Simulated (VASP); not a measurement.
These are LDA (Ceperley-Alder, Perdew-Zunger), VASP's LDA PAW potentials (set 64) (plane waves; VASP 6.6.1) values and carry that method's errors.

A VASP calculation is set up with these files.

File POSCAR:
```
MoS2 monolayer
1.0
  3.1251956716   0.0000000000   0.0000000000
 -1.5625978358   2.7064985789   0.0000000000
  0.0000000000   0.0000000000  18.7851888459
Mo S
1 2
Direct
  0.6666670000   0.3333330000   0.5000000000
  0.3333330000   0.6666670000   0.5825488633
  0.3333330000   0.6666670000   0.4174511367
```

KPOINTS:
```
kpoints
0
gamma
  12 12 1
0 0 0
```

**INCAR**
```
SYSTEM = MoS2 monolayer
PREC = Normal
ENCUT = 400
EDIFF = 1E-6
NELM = 100
ALGO = Normal
LREAL = .FALSE.
LASPH = .TRUE.
ISMEAR = 0
SIGMA = 0.05
LMAXMIX = 4
LWAVE = .FALSE.
LCHARG = .FALSE.
NELMIN = 4
LVHAR = .TRUE.
LORBIT = 11
```

POTCAR, in this order: Mo_sv S (LDA.64 set). Program: vasp_std. Read from the step before: WAVECAR.

### Question
What will the output report for the number of irreducible k-points (NKPTS), largest plane-wave count, number of space-group operations, FFT grid (NGX, NGY, NGZ)?

### Answer

| Item | Value |
|---|---|
| number of irreducible k-points (NKPTS) | 19 |
| largest plane-wave count | 2915 |
| number of space-group operations | 12 |
| FFT grid (NGX, NGY, NGZ) | 16 × 16 × 96 |

The cell is a sheet with vacuum, built from MoS2 (2H layered).
